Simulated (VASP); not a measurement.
# AuS in VASP: settings compared, part 2 of 2

VASP 6.6.1.

## 5. Single point, PBE (atom 2 (S) moved 0.08 Å along x)

INCAR reads:

```
ALGO     = Normal         # electronic algorithm
EDIFF    = 1E-6           # SCF threshold, eV
ENCUT    = 500            # plane-wave cutoff, eV
GGA      = PE             # functional
GGA_COMPAT= F            
ISIF     = 2              # what is computed and relaxed
ISMEAR   = 0              # smearing method
LASPH    = T              # aspherical terms in the spheres
LCHARG   = F              # write CHGCAR
LREAL    = F              # projectors in reciprocal space
LWAVE    = F              # write WAVECAR
NBANDS   = 16             # bands
NELM     = 120            # most SCF steps
PREC     = Accurate       # precision mode
SIGMA    = 0.05           # smearing width, eV
```

KPOINTS reads:

```
k-points
0
Gamma
  12 12 12
```

POSCAR reads:

```
AuS
1.0
    0.0000000000      2.6318208702      2.6318208702
    2.6318208702      0.0000000000      2.6318208702
    2.6318208702      2.6318208702      0.0000000000
Au S
1 1
Direct
    0.5000000000      0.5000000000      0.5000000000
   -0.0151986028      0.0151986028      0.0151986028
```

Potentials or basis: VASP PAW PBE potentials, release 64 (Au, S).

Started as:

```sh
$ cat potpaw_PBE.64/Au/POTCAR potpaw_PBE.64/S/POTCAR > POTCAR
$ mpirun -np 1 vasp_std > vasp.out
```

OUTCAR:

```text
EDIFF = 1E-6
   ENCUT = 500
   GGA = PE
   ISIF = 2
   ISMEAR = 0
   LASPH = T
   LREAL = F
   NELM = 120
   PREC = Accurate

 ion  position               nearest neighbor table
   1  0.500  0.500  0.500-   2 2.55   2 2.63   2 2.63   2 2.63   2 2.63   2 2.71
   2  0.985  0.015  0.015-   1 2.55   1 2.63   1 2.63   1 2.63   1 2.63   1 2.71

  LATTYP: Found a face centered cubic cell.
 ALAT       =     5.2636417404

  Lattice vectors:

 A1 = (   0.0000000000,   2.6318208702,   2.6318208702)
 A2 = (   2.6318208702,   0.0000000000,   2.6318208702)
 A3 = (   2.6318208702,   2.6318208702,   0.0000000000)

Analysis of symmetry for initial positions (statically):
=====================================================================
 Subroutine PRICEL returns:
 Original cell was already a primitive cell.

 Routine SETGRP: Setting up the symmetry group for a
 face centered cubic supercell.

 Subroutine GETGRP returns: Found  8 space group operations
 (whereof  8 operations were pure point group operations)
 out of a pool of 48 trial point group operations.

The static configuration has the point symmetry C_4v.

Analysis of symmetry for dynamics (positions and initial velocities):
=====================================================================
 Subroutine PRICEL returns:
 Original cell was already a primitive cell.

 Routine SETGRP: Setting up the symmetry group for a
 face centered cubic supercell.

 Subroutine GETGRP returns: Found  8 space group operations
 (whereof  8 operations were pure point group operations)
 out of a pool of 48 trial point group operations.

The dynamic configuration has the point symmetry C_4v.

 Subroutine INISYM returns: Found  8 space group operations
 (whereof  8 operations are pure point group operations),
 and found     1 'primitive' translations

----------------------------------------------------------------------------------------

[... 110 lines left out ...]
   IMIX   =      4    mixing-type and parameters
     AMIX     =   0.40;   BMIX     =  1.00
     AMIX_MAG =   1.60;   BMIX_MAG =  1.00
  volume/ion in A,a.u.               =      18.23       123.02
  Fermi-wavevector in a.u.,A,eV,Ry     =   1.269477  2.398964 21.926764  1.611572
  Thomas-Fermi vector in A             =   2.402516
   LORBIT       =      0    0 simple, 1 ext, 2 COOP (PROOUT), +10 PAW based schemes
   GGA     = PE    functional components
   LHFCALC =     F    Hartree Fock is set to
   AEXX    =    0.0000 exact exchange contribution
   IVDW    =     0    specifies the selected vdW correction
   LEPSILON=     F    determine dielectric tensor
   LRPA    =     F    only Hartree local field effects (RPA)
 non-spin polarized calculation
 Gauss-broadening in eV      SIGMA  =   0.05
  energy-cutoff  :      500.00
  volume of cell :       36.46
 maximum number of plane-waves:       944
   NGX = 13   NGY = 13   NGZ = 13

 number of electron      17.0000003 magnetization

 Free energy of the ion-electron system (eV)
  ---------------------------------------------------
  ext. energy  EPLUGINS =         0.00000000
  ---------------------------------------------------
  free energy    TOTEN  =        -6.93616700 eV

  energy without entropy =       -6.93375047  energy(sigma->0) =       -6.93495874

 E-fermi :   7.1799     XC(G=0): -11.2317

 val. band max:        7.1728199472   @ k =   0.2500   0.0833   0.5000
 cond. band min:       7.1816008115   @ k =  -0.3333   0.0833   0.0000
 fundamental gap:      0.0087808643
 Fermi energy:         7.1799207231

 k-point     1 :       0.0000    0.0000    0.0000
  band No.  band energies     occupation
      1      -7.2979      2.00000
      2       2.8677      2.00000
      3       2.9293      2.00000
      4       2.9293      2.00000
      5       2.9554      2.00000
      6       2.9653      2.00000
[... 433 lines left out ...]
      3       1.6917      2.00000
      4       2.0491      2.00000
      5       3.3172      2.00000
      6       3.4514      2.00000
[... 8 lines left out ...]
     15      19.9639      0.00000
     16      20.0766      0.00000

 [... further k-points ...]

------------------------ aborting loop because EDIFF is reached ----------------------------------------

  FORCE on cell =-STRESS in cart. coord.  units (eV):
  Direction    XX          YY          ZZ          XY          YZ          ZX
  --------------------------------------------------------------------------------------
  -------------------------------------------------------------------------------------
  Total        0.1409640     -0.0134954     -0.0134954      0.0000000      0.0000000      0.0000000
  in kB        6.1946956     -0.5930590     -0.5930590      0.0000000      0.0000000      0.0000000
  external PRESSURE =       1.6695259 kB  Pullay stress =       0.0000000 kB

 VOLUME and BASIS-vectors are now :
 -----------------------------------------------------------------------------
  energy-cutoff  :      500.00
  volume of cell :       36.46
      direct lattice vectors                 reciprocal lattice vectors
     0.000000000  2.631820870  2.631820870    -0.189982535  0.189982535  0.189982535
     2.631820870  0.000000000  2.631820870     0.189982535 -0.189982535  0.189982535
     2.631820870  2.631820870  0.000000000     0.189982535  0.189982535 -0.189982535

 POSITION                                       TOTAL-FORCE (eV/Angst)
 -----------------------------------------------------------------------------------
      2.63182      2.63182      2.63182         0.431319      0.000000      0.000000
      0.08000      2.63182      2.63182        -0.431319      0.000000      0.000000
 -----------------------------------------------------------------------------------
    total drift:                               -0.000124      0.000000      0.000000

  FREE ENERGIE OF THE ION-ELECTRON SYSTEM (eV)
  ---------------------------------------------------
  free  energy   TOTEN  =        -6.9361670002 eV

  energy  without entropy=       -6.9337504737  energy(sigma->0) =       -6.93495874
```

stdout:

```text
POSCAR found type information on POSCAR AuS
 POSCAR found :  2 types and       2 ions
 scaLAPACK will be used
 LDA part: xc-table for (Slater+PW92), standard interpolation
 POSCAR, INCAR and KPOINTS ok, starting setup
 FFT: planning ... GRIDC
 FFT: planning ... GRID_SOFT
 FFT: planning ... GRID
 WAVECAR not read
 entering main loop
```

Wall time 98 s (1 thread of AMD EPYC (Zen 3), shared host); peak memory 0.19 GiB.

Results:

| Quantity | Value |
| --- | --- |
| Free energy | -6.9362 eV |
| Pressure | 0.2 GPa |
| Largest force | 0.431 eV/Å |
| Band gap on the k mesh | zero (an odd number of electrons rules out a gap without spin polarisation) |

Forces in eV/Å, atoms in the order of the input:
```
Au   0.431  0.000  0.000
S   -0.431  0.000  0.000
```

Stress tensor (GPa, compression positive):
```
 0.62  0.00  0.00
 0.00 -0.06  0.00
 0.00  0.00 -0.06
```

Levels at points of the mesh, in eV from the Fermi level:
```csv
k point,band 7,band 8,band 9,band 10,band 11,band 12
"(0.00, 0.00, 0.00)",-1.70,-1.70,-1.65,0.72,10.39,10.60
"(0.50, 0.00, 0.00)",-2.89,1.36,1.39,3.43,6.14,6.16
"(0.50, 0.50, 0.00)",-3.08,-3.04,-2.51,-0.41,7.82,10.26
"(0.00, 0.50, 0.50)",-3.13,-3.13,-2.55,-0.40,7.85,10.28
```

Caveat: the cell differs from its parent crystal (atom 2 (S) moved 0.08 Å along x); spin-orbit coupling is left out, which moves the levels of the heavy elements; an odd number of electrons without spin polarisation forces a metal; a magnetic or distorted state may lie lower.

## 6. Single point, PBE

This run uses another cell than the first one, of 19.68 Å³/atom.

INCAR reads:

```
SYSTEM = AuS
PREC = Accurate ; ENCUT = 500
EDIFF = 1E-6 ; ISMEAR = 0
SIGMA = 0.05 ; LREAL = .False.
LASPH = .True. ; NELM = 120
ALGO = Normal ; ISIF = 2
LWAVE = .False. ; LCHARG = .True.
GGA = PE ; LELF = .True.
LVHAR = .True. ; NBANDS = 16
GGA_COMPAT = .False.
```

KPOINTS reads:

```
Automatic mesh
0
Gamma
  12 12 12
  0 0 0
```

POSCAR reads:

```
AuS
1.0
    0.0000000000      2.7000000000      2.7000000000
    2.7000000000      0.0000000000      2.7000000000
    2.7000000000      2.7000000000      0.0000000000
Au S
1 1
Direct
    0.5000000000      0.5000000000      0.5000000000
    0.0000000000      0.0000000000      0.0000000000
```

Potentials or basis: VASP PAW PBE potentials, release 64 (Au, S).

Started as:

```sh
$ cat potpaw_PBE.64/Au/POTCAR potpaw_PBE.64/S/POTCAR > POTCAR
$ mpirun -np 1 vasp_std > vasp.out
```

OUTCAR:

```text
SYSTEM = AuS
   PREC = Accurate
   ENCUT = 500
   EDIFF = 1E-6
   ISMEAR = 0
   LREAL = .False.
   LASPH = .True.
   NELM = 120
   ISIF = 2
   GGA = PE

 ion  position               nearest neighbor table
   1  0.500  0.500  0.500-   2 2.70   2 2.70   2 2.70   2 2.70   2 2.70   2 2.70
   2  0.000  0.000  0.000-   1 2.70   1 2.70   1 2.70   1 2.70   1 2.70   1 2.70

  LATTYP: Found a face centered cubic cell.
 ALAT       =     5.4000000000

  Lattice vectors:

 A1 = (   0.0000000000,   2.7000000000,   2.7000000000)
 A2 = (   2.7000000000,   0.0000000000,   2.7000000000)
 A3 = (   2.7000000000,   2.7000000000,   0.0000000000)

Analysis of symmetry for initial positions (statically):
=====================================================================
 Subroutine PRICEL returns:
 Original cell was already a primitive cell.

 Routine SETGRP: Setting up the symmetry group for a
 face centered cubic supercell.

 Subroutine GETGRP returns: Found 48 space group operations
 (whereof 48 operations were pure point group operations)
 out of a pool of 48 trial point group operations.

The static configuration has the point symmetry O_h .

Analysis of symmetry for dynamics (positions and initial velocities):
=====================================================================
 Subroutine PRICEL returns:
 Original cell was already a primitive cell.

 Routine SETGRP: Setting up the symmetry group for a
 face centered cubic supercell.

 Subroutine GETGRP returns: Found 48 space group operations
 (whereof 48 operations were pure point group operations)
 out of a pool of 48 trial point group operations.

The dynamic configuration has the point symmetry O_h .

 Subroutine INISYM returns: Found 48 space group operations
 (whereof 48 operations are pure point group operations),
 and found     1 'primitive' translations

----------------------------------------------------------------------------------------

                                     Primitive cell

  volume of cell :      39.3660

[... 109 lines left out ...]
  volume/ion in A,a.u.               =      19.68       132.83
  Fermi-wavevector in a.u.,A,eV,Ry     =   1.237421  2.338386 20.833377  1.531210
  Thomas-Fermi vector in A             =   2.371989
   LORBIT       =      0    0 simple, 1 ext, 2 COOP (PROOUT), +10 PAW based schemes
   GGA     = PE    functional components
   LHFCALC =     F    Hartree Fock is set to
   AEXX    =    0.0000 exact exchange contribution
   IVDW    =     0    specifies the selected vdW correction
   LEPSILON=     F    determine dielectric tensor
   LRPA    =     F    only Hartree local field effects (RPA)
 non-spin polarized calculation
 Gauss-broadening in eV      SIGMA  =   0.05
  energy-cutoff  :      500.00
  volume of cell :       39.37
 maximum number of plane-waves:      1018
   NGX = 13   NGY = 13   NGZ = 13

 number of electron      16.9999996 magnetization

 Free energy of the ion-electron system (eV)
  ---------------------------------------------------
  ext. energy  EPLUGINS =         0.00000000
  ---------------------------------------------------
  free energy    TOTEN  =        -6.88899808 eV

  energy without entropy =       -6.88612556  energy(sigma->0) =       -6.88756182

 E-fermi :   6.0548     XC(G=0): -10.8309

 val. band max:        6.0496283471   @ k =   0.5000   0.2500   0.0833
 cond. band min:       6.0574766060   @ k =  -0.3333   0.0833   0.0000
 fundamental gap:      0.0078482589
 Fermi energy:         6.0548108854

 k-point     1 :       0.0000    0.0000    0.0000
  band No.  band energies     occupation
      1      -7.7754      2.00000
      2       2.2433      2.00000
      3       2.2433      2.00000
      4       2.2625      2.00000
      5       2.2625      2.00000
      6       2.2625      2.00000
[... 433 lines left out ...]
      3       0.8833      2.00000
      4       0.9759      2.00000
      5       2.8582      2.00000
      6       2.8791      2.00000
[... 8 lines left out ...]
     15      18.8298      0.00000
     16      20.5293      0.00000

 [... further k-points ...]

------------------------ aborting loop because EDIFF is reached ----------------------------------------

  FORCE on cell =-STRESS in cart. coord.  units (eV):
  Direction    XX          YY          ZZ          XY          YZ          ZX
  --------------------------------------------------------------------------------------
  -------------------------------------------------------------------------------------
  Total       -1.6230500     -1.6230500     -1.6230500      0.0000000      0.0000000      0.0000000
  in kB      -66.0573589    -66.0573589    -66.0573589      0.0000000      0.0000000      0.0000000
  external PRESSURE =     -66.0573589 kB  Pullay stress =       0.0000000 kB

 VOLUME and BASIS-vectors are now :
 -----------------------------------------------------------------------------
  energy-cutoff  :      500.00
  volume of cell :       39.37
      direct lattice vectors                 reciprocal lattice vectors
     0.000000000  2.700000000  2.700000000    -0.185185185  0.185185185  0.185185185
     2.700000000  0.000000000  2.700000000     0.185185185 -0.185185185  0.185185185
     2.700000000  2.700000000  0.000000000     0.185185185  0.185185185 -0.185185185

 POSITION                                       TOTAL-FORCE (eV/Angst)
 -----------------------------------------------------------------------------------
      2.70000      2.70000      2.70000        -0.000000      0.000000     -0.000000
      0.00000      0.00000      0.00000         0.000000     -0.000000      0.000000
 -----------------------------------------------------------------------------------
    total drift:                                0.000000      0.000000      0.000000

  FREE ENERGIE OF THE ION-ELECTRON SYSTEM (eV)
  ---------------------------------------------------
  free  energy   TOTEN  =        -6.8889980834 eV

  energy  without entropy=       -6.8861255596  energy(sigma->0) =       -6.88756182
```

OSZICAR:

```text
N       E                     dE             d eps       ncg     rms          rms(c)
DAV:   1     0.708870115203E+02    0.70887E+02   -0.75221E+03  2312   0.892E+02
DAV:   2    -0.558873978478E+01   -0.76476E+02   -0.69821E+02  2952   0.189E+02
DAV:   3    -0.749707839564E+01   -0.19083E+01   -0.18993E+01  2832   0.289E+01
DAV:   4    -0.750749680832E+01   -0.10418E-01   -0.10417E-01  2888   0.253E+00
DAV:   5    -0.750761509764E+01   -0.11829E-03   -0.11829E-03  2936   0.268E-01    0.105E+01
DAV:   6    -0.690926993758E+01    0.59835E+00   -0.18403E+00  2648   0.146E+01    0.819E+00
DAV:   7    -0.689255561938E+01    0.16714E-01   -0.12023E-01  2392   0.329E+00    0.410E+00
DAV:   8    -0.688928626391E+01    0.32694E-02   -0.14343E-02  2864   0.793E-01    0.700E-01
DAV:   9    -0.688899028227E+01    0.29598E-03   -0.45015E-04  2872   0.237E-01    0.187E-01
DAV:  10    -0.688899368014E+01   -0.33979E-05   -0.29185E-04  2768   0.107E-01    0.367E-02
DAV:  11    -0.688899680807E+01   -0.31279E-05   -0.93321E-06  2880   0.233E-02    0.131E-02
DAV:  12    -0.688899813445E+01   -0.13264E-05   -0.13563E-06  2248   0.122E-02    0.416E-03
DAV:  13    -0.688899808341E+01    0.51036E-07   -0.16903E-07  1576   0.340E-03
   1 F= -.68889981E+01 E0= -.68875618E+01  d E =-.287252E-02
```

It took 20 s on 1 thread of Intel Xeon 8481C, shared host; peak memory 0.19 GiB.

Results:

```yaml
Free_energy: -6.8890 eV
Pressure: -6.6 GPa
Band_gap_on_the_k_mesh: zero (an odd number of electrons rules out a gap without spin polarisation)
```

Levels at points of the mesh, in eV from the Fermi level:
| k point | band 5 | band 6 | band 7 | band 8 | band 9 | band 10 | band 11 | band 12 | band 13 | band 14 |
| --- | --- | --- | --- | --- | --- | --- | --- | --- | --- | --- |
| (0.00, 0.00, 0.00) | -3.79 | -3.79 | -1.52 | -1.52 | -1.52 | 0.41 | 10.54 | 10.54 | 10.54 | 11.05 |
| (0.50, 0.00, 0.00) | -3.16 | -3.16 | -2.65 | 1.23 | 1.23 | 3.58 | 6.28 | 6.28 | 6.47 | 12.52 |
| (0.50, 0.50, 0.00) | -2.96 | -2.96 | -2.77 | -2.77 | -2.43 | -0.34 | 7.82 | 9.83 | 12.00 | 12.00 |

Caveat: the cell stands under tension; spin-orbit coupling is left out, which moves the levels of the heavy elements; an odd number of electrons without spin polarisation forces a metal; a magnetic or distorted state may lie lower.

## 7. Overview

```csv
level,U,cell,cutoff (eV),gap on the mesh (eV),pressure (GPa)
PBE+U,Au d U = 8.0 eV,"a = 3.722 Å, angles 60.0°, 2 atoms, atomic positions A",500,none,-0.4
PBE,-,"a = 3.842 Å, angles 60.0°, 2 atoms, atomic positions A",500,none,-7.8
r2SCAN,-,"a = 3.722 Å, angles 60.0°, 2 atoms, atomic positions A",550,none,-2.1
PBE,-,"a = 3.722 Å, angles 60.0°, 2 atoms, atomic positions B",500,none,0.2
PBE,-,"a = 3.818 Å, angles 60.0°, 2 atoms, atomic positions A",500,none,-6.6
```

Alike in all rows: task single point; potentials or basis VASP PAW PBE potentials, release 64 (Au, S); no spin polarisation; k mesh 12 × 12 × 12; smearing gaussian 0.05 eV.

Caveats: spin-orbit coupling is left out, which moves the levels of the heavy elements; an odd number of electrons without spin polarisation forces a metal; a magnetic or distorted state may lie lower; the cell stands under tension (at least some runs); U without spin polarisation on a metal has little footing (at least some runs); the PAW data sets were made with another functional, which shifts forces and pressure a little (at least some runs).

Total energies depend on the potentials used, so only differences within one code and one set of settings carry meaning.

The gap in the log of VASP goes by the Fermi energy; the results here count the filled bands.